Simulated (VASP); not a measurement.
Given:

```
NiSb
1.0
    3.92967     0.00000     0.00000
   -1.96484     3.40319     0.00000
    0.00000     0.00000     5.11619
Ni Sb
2 2
Cartesian
 -0.01781  -0.01071   0.00795
 -0.00986   0.00528   2.57838
  0.03061   2.27200   1.27717
  1.96190   1.13663   3.81078
```

Level of theory: PBE GGA, VASP's PBE PAW potentials (set 64) (plane waves; VASP). Numerical set-up: 300 eV cut-off, 5×5×4 Γ-centred mesh, Gaussian smearing of 0.27 eV, potentials Ni Sb.

At this cut-off the stress carries a Pulay error, which pulls relaxed volumes low.

Which forces act on the atoms, in eV/Å?

| atom | Fx | Fy | Fz |
|---|---|---|---|
| Ni1 | 0.208 | 0.077 | -0.028 |
| Ni2 | 0.165 | 0.008 | -0.199 |
| Sb3 | -0.335 | -0.059 | -0.010 |
| Sb4 | -0.038 | -0.027 | 0.237 |

Give the stress tensor in GPa (positive for a compressed cell).

```
 4.33   0.54  -0.06
 0.54   4.22  -0.02
-0.06  -0.02   3.94
```
The pressure is its mean diagonal, 4.16 GPa.

The structure comes from a computed database's NiSb entry; how it stands against other phases isn't given here. The cell was not relaxed at this level, atoms are displaced from their ideal sites. The k-mesh is coarse (spacing up to 0.37 per Å, 2π included), so the numbers may not be converged in it. The run is not spin-polarised, so no magnetic state was tried.
